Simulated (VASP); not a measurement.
Level of theory: PBEsol GGA, VASP's PBE PAW potentials (set 64) (plane waves; VASP).

VASP ran on this input.

### INCAR
```
# general
SYSTEM   =  YN
PREC     =  Accurate
ENCUT    =  600   # plane-wave cut-off (eV)
LREAL    =  .FALSE.   # projection in real space or not
LASPH    =  .TRUE.

# electronic loop
EDIFF    =  1E-7   # SCF stop (eV)
NELM     =  100
ALGO     =  Normal
LMAXMIX  =  4   # l cut-off of mixed one-centre charges

# smearing
ISMEAR   =  0
SIGMA    =  0.05   # width (eV)

# functional
GGA      =  PS   # PBEsol

# ions
ISIF     =  2   # forces and stress, cell fixed

# output
LWAVE    =  .FALSE.
LCHARG   =  .FALSE.
```

### KPOINTS
```
Automatic mesh
0
Gamma
10 10 10
0 0 0
```

File POSCAR:
```
YN
3.4333660
  0.0000000000   0.7071067476   0.7071067476
  0.7071067476   0.0000000000   0.7071067476
  0.7071067476   0.7071067476   0.0000000000
Y N
1 1
direct
  0.0000000000   0.0000000000   0.0000000000
  0.4897024259   0.5102975741   0.4897024259
```

POTCAR, in this order: Y_sv N (PBE.64 set). Program: vasp_std.

The run wrote:

### OUTCAR
```
 ion  position               nearest neighbor table
   1  0.000  0.000  0.000-   2 2.38   2 2.43   2 2.43   2 2.43   2 2.43   2 2.48
   2  0.490  0.510  0.490-   1 2.38   1 2.43   1 2.43   1 2.43   1 2.43   1 2.48
  LATTYP: Found a face centered cubic cell.
 ALAT       =     4.8555125312
 Subroutine PRICEL returns:
 Original cell was already a primitive cell.
 Subroutine GETGRP returns: Found  8 space group operations
The static configuration has the point symmetry C_4v.
The dynamic configuration has the point symmetry C_4v.
 Subroutine INISYM returns: Found  8 space group operations
 Subroutine IBZKPT returns following result:
 Found    102 irreducible k-points:

 Following reciprocal coordinates:
            Coordinates               Weight
  0.000000  0.000000  0.000000      1.000000
  0.100000  0.000000  0.000000      8.000000
  0.200000  0.000000  0.000000      8.000000
  0.300000  0.000000  0.000000      8.000000
  0.400000  0.000000  0.000000      8.000000
  0.500000  0.000000  0.000000      4.000000
  0.100000  0.100000  0.000000      4.000000
  0.100000  0.000000  0.100000      2.000000
  0.200000  0.100000  0.000000     16.000000
  0.100000  0.000000  0.200000      8.000000
  0.300000  0.100000  0.000000     16.000000
  0.100000  0.000000  0.300000      8.000000
  0.400000  0.100000  0.000000     16.000000
  0.100000  0.000000  0.400000      8.000000
  0.500000  0.100000  0.000000     16.000000
  0.100000  0.000000  0.500000      8.000000
 -0.400000  0.100000  0.000000     16.000000
  0.100000  0.000000 -0.400000      8.000000
 -0.300000  0.100000  0.000000     16.000000
  0.100000  0.000000 -0.300000      8.000000
 -0.200000  0.100000  0.000000     16.000000
  0.100000  0.000000 -0.200000      8.000000
 -0.100000  0.100000  0.000000      8.000000
  0.100000  0.000000 -0.100000      4.000000
...
```

### OSZICAR
```
       N       E                     dE             d eps       ncg     rms          rms(c)
DAV:   1     0.603106420193E+02    0.60311E+02   -0.95398E+03  2448   0.150E+03
DAV:   2    -0.187396404109E+02   -0.79050E+02   -0.72814E+02  3192   0.276E+02
DAV:   3    -0.223919346745E+02   -0.36523E+01   -0.36237E+01  3260   0.534E+01
DAV:   4    -0.225075723241E+02   -0.11564E+00   -0.11558E+00  3148   0.851E+00
DAV:   5    -0.225097329040E+02   -0.21606E-02   -0.21603E-02  3264   0.102E+00    0.338E+01
DAV:   6    -0.193253755292E+02    0.31844E+01   -0.16042E+01  3004   0.304E+01    0.334E+01
DAV:   7    -0.191619504417E+02    0.16343E+00   -0.12711E+00  3136   0.865E+00    0.244E+01
DAV:   8    -0.191422311179E+02    0.19719E-01   -0.26917E-01  2876   0.496E+00    0.789E+00
DAV:   9    -0.191305750418E+02    0.11656E-01   -0.47317E-02  3284   0.180E+00    0.743E-01
DAV:  10    -0.191306122148E+02   -0.37173E-04   -0.63579E-04  2896   0.275E-01    0.630E-01
DAV:  11    -0.191306927816E+02   -0.80567E-04   -0.88891E-04  2872   0.321E-01    0.868E-02
DAV:  12    -0.191306874293E+02    0.53523E-05   -0.69208E-05  2924   0.868E-02    0.115E-01
DAV:  13    -0.191306873476E+02    0.81697E-07   -0.31574E-06  3296   0.196E-02    0.392E-02
DAV:  14    -0.191306868420E+02    0.50559E-06   -0.82254E-07  3004   0.917E-03    0.139E-02
DAV:  15    -0.191306865746E+02    0.26741E-06   -0.42637E-07  2932   0.652E-03    0.108E-03
DAV:  16    -0.191306865613E+02    0.13265E-07   -0.99229E-09  1456   0.115E-03
   1 F= -.19130687E+02 E0= -.19130666E+02  d E =-.402780E-04
```

File OUTCAR:
```
------------------------ aborting loop because EDIFF is reached ----------------------------------------
  FORCE on cell =-STRESS in cart. coord.  units (eV):
  Direction    XX          YY          ZZ          XY          YZ          ZX
  --------------------------------------------------------------------------------------
  Total       -0.0489732      0.0573307     -0.0489732      0.0000000      0.0000000      0.0000000
  in kB       -2.7417240      3.2096137     -2.7417240      0.0000000      0.0000000      0.0000000
  external PRESSURE =      -0.7579447 kB  Pullay stress =       0.0000000 kB
  volume of cell :       28.62
      direct lattice vectors                 reciprocal lattice vectors
     0.000000000  2.427756266  2.427756266    -0.205951482  0.205951482  0.205951482
     2.427756266  0.000000000  2.427756266     0.205951482 -0.205951482  0.205951482
     2.427756266  2.427756266  0.000000000     0.205951482  0.205951482 -0.205951482
 POSITION                                       TOTAL-FORCE (eV/Angst)
 -----------------------------------------------------------------------------------
      0.00000      0.00000      0.00000         0.000000     -0.082203      0.000000
      2.42776      2.37776      2.42776         0.000000      0.082203      0.000000
 -----------------------------------------------------------------------------------
    total drift:                                0.000000      0.000003      0.000000
  FREE ENERGIE OF THE ION-ELECTRON SYSTEM (eV)
  ---------------------------------------------------
  free  energy   TOTEN  =       -19.1306865613 eV

  energy  without entropy=      -19.1306462833  energy(sigma->0) =      -19.13066642
```
(Selected blocks of OUTCAR.)

**OUTCAR**
```
 val. band max:        4.1106861867   @ k =   0.0000   0.0000   0.0000

 cond. band min:       4.2003306806   @ k =   0.5000   0.0000   0.5000


 Fermi energy:         4.1652291794

 k-point     1 :       0.0000    0.0000    0.0000
  band No.  band energies     occupation
      1     -36.4720      2.00000
      2     -16.1233      2.00000
      3     -16.1225      2.00000
      4     -16.1225      2.00000
      5      -8.7901      2.00000
      6       4.1069      1.90105
      7       4.1069      1.90105
      8       4.1107      1.87710
      9       7.2548      0.00000
     10       7.2805      0.00000
     11       7.2805      0.00000
     12       8.3875      0.00000

 k-point     2 :       0.1000    0.0000    0.0000
  band No.  band energies     occupation
      1     -36.4594      2.00000
      2     -16.2615      2.00000
      3     -16.1316      2.00000
      4     -16.1313      2.00000
      5      -8.6005      2.00000
      6       3.4544      2.00000
      7       3.7598      2.00000
      8       3.7844      2.00000
      9       7.3252      0.00000
     10       7.5231      0.00000
     11       7.5243      0.00000
     12       8.9715      0.00000

 k-point     3 :       0.2000    0.0000    0.0000
  band No.  band energies     occupation
      1     -36.4262      2.00000
      2     -16.5992      2.00000
      3     -16.1545      2.00000
      4     -16.1543      2.00000
      5      -8.1203      2.00000
      6       2.2368      2.00000
      7       3.0556      2.00000
      8       3.0704      2.00000
      9       7.5513      0.00000
     10       8.1843      0.00000
     11       8.1875      0.00000
     12      10.1961      0.00000

 k-point     4 :       0.3000    0.0000    0.0000
  band No.  band energies     occupation
      1     -36.3847      2.00000
      2     -16.9773      2.00000
      3     -16.1825      2.00000
      4     -16.1823      2.00000
      5      -7.5431      2.00000
      6       1.0686      2.00000
...
```

The compound is YN in the rock salt structure. This cell was strained or had an atom moved on purpose.
